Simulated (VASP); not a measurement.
A convergence study with VASP on ZrN (rock salt): a few settings are varied, all else stays as given below, so the limit is that of these other settings. The cell's lengths are 1 % over those of the tabulated start and one atom is moved, so it is off equilibrium.

```
ZrN
1.0
    0.00000     2.31290     2.31290
    2.31290     0.00000     2.31290
    2.31290     2.31290     0.00000
Zr N
1 1
Cartesian
  0.00000   0.00000   0.00000
  2.37350   2.31290   2.31290
```

The numbers are results of LDA (Ceperley-Alder, Perdew-Zunger), VASP's LDA PAW potentials (set 64) (plane waves; VASP 6.6.1), not measurements. The last row used: 900 eV cut-off, 11×11×11 Γ-centred mesh, first-order Methfessel-Paxton smearing of 0.10 eV, potentials Zr_sv N_h.

Energies of different potentials or hybrids have different zeros.

```csv
setting,E (eV/atom),pressure (GPa),plane waves
"ENCUT = 300, POTCAR Zr_sv N",-11.1595,-33.62,303
"ENCUT = 400, POTCAR Zr_sv N",-11.1606,-18.10,462
"ENCUT = 520, POTCAR Zr_sv N",-11.1595,___,677
"ENCUT = 700, POTCAR Zr_sv N",-11.1606,-15.32,1049
"ENCUT = 900, POTCAR Zr_sv N",___,___,1536
"ENCUT = 300, POTCAR Zr_sv N_s",-11.1598,-16.34,303
"ENCUT = 400, POTCAR Zr_sv N_s",-11.1587,-15.45,462
"ENCUT = 520, POTCAR Zr_sv N_s",-11.1609,-15.30,677
"ENCUT = 700, POTCAR Zr_sv N_s",-11.1613,-15.16,1049
"ENCUT = 900, POTCAR Zr_sv N_s",-11.1614,-15.16,1536
"ENCUT = 300, POTCAR Zr_sv N_h",-10.8173,-84.28,303
"ENCUT = 400, POTCAR Zr_sv N_h",-10.9092,-61.02,462
"ENCUT = 520, POTCAR Zr_sv N_h",-11.0826,-35.93,677
"ENCUT = 700, POTCAR Zr_sv N_h",-11.1523,-19.18,1049
"ENCUT = 900, POTCAR Zr_sv N_h",-11.1603,-15.43,1536
```

**Question.** Fill in the missing entries.

**Answer.** 
- ENCUT = 900, POTCAR Zr_sv N, E (eV/atom): -11.1612
- ENCUT = 900, POTCAR Zr_sv N, pressure (GPa): -15.18
- ENCUT = 520, POTCAR Zr_sv N, pressure (GPa): -15.24

Left out are rungs that failed or repeat a setting and relaxations that didn't move; long series are thinned to 24 rows.

The compound is ZrN in the rock salt structure. The cell was not relaxed at this level, it is distorted from the ideal structure. The electron count is odd and the run is not spin-polarised, which forces a metal.
